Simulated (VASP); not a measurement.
```
CELL_PARAMETERS angstrom
      3.80047     0.00000     0.00000
     -1.90023     3.29130     0.00000
      0.00000     0.00000     7.07909
ATOMIC_POSITIONS crystal
  Si 0.00000 0.00000 0.00000
  Te 0.33333 0.66667 0.77341
  Te 0.66667 0.33333 0.22659
```

Method: PBE GGA, VASP's PBE PAW potentials (set 64) (plane waves; VASP). Run with EDIFF = 1E-2, 400 eV cut-off, 8×8×4 Γ-centred mesh, first-order Methfessel-Paxton smearing of 0.10 eV, potentials Si Te.

**Question.** Estimate the energy per atom (σ→0), largest force.

**Answer.** 
```
Property                        Value
---------------------  --------------
energy per atom (σ→0)  -3.857 eV/atom
largest force              0.257 eV/Å
```

Only differences to runs with the same potentials and settings are physical.

The structure comes from a computed database's SiTe2 entry (P-3m1); how it stands against other phases isn't given here. The cell was not relaxed at this level. The run is one of a series of settings (EDIFF = 1E-2 against the base run), some of them coarse on purpose.
